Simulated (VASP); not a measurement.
All values below come from LDA (Ceperley-Alder, Perdew-Zunger), VASP's LDA PAW potentials (set 64) (plane waves; VASP).

The input files of a VASP run:

### INCAR
```
# general
SYSTEM =Sb2Te3 monolayer
PREC   =Normal
ENCUT  =400
LREAL  =F
LASPH  =T

# electronic loop
EDIFF  =1E-5
NELM   =100
NELMIN =4
ALGO   =Normal
LMAXMIX=4

# smearing
ISMEAR =0
SIGMA  =0.05

# ions
IBRION =2
NSW    =50
ISIF   =4
EDIFFG =-0.03

# output
LWAVE  =T
LCHARG =F
```

File KPOINTS:
```
Automatic mesh
0
Gamma
12 12 1
0 0 0
```

File POSCAR:
```
Sb2Te3 monolayer
1
    4.2511747076     0.0000000000     0.0000000000
   -2.1255873538     3.6816250741     0.0000000000
    0.0000000000     0.0000000000    22.6367114880
Sb Te
2 3
Direct
  0.3333330000   0.6666670000   0.4142670000
  0.0000000000   0.0000000000   0.5857330000
  0.0000000000   0.0000000000   0.3428960000
  0.6666670000   0.3333330000   0.5000000000
  0.3333330000   0.6666670000   0.6571040000
```

POTCAR, in this order: Sb Te (LDA.64 set). Program: vasp_std.

Task: What will the output report for the number of irreducible k-points (NKPTS), largest plane-wave count, number of space-group operations, FFT grid (NGX, NGY, NGZ)?

Result: 
```yaml
number of irreducible k-points (NKPTS): 19
largest_plane_wave_count: 6457
number_of_space_group_operations: 12
FFT grid (NGX, NGY, NGZ): 24 × 24 × 112
```

The cell is a sheet with vacuum, built from Sb2Te3 (tetradymite).
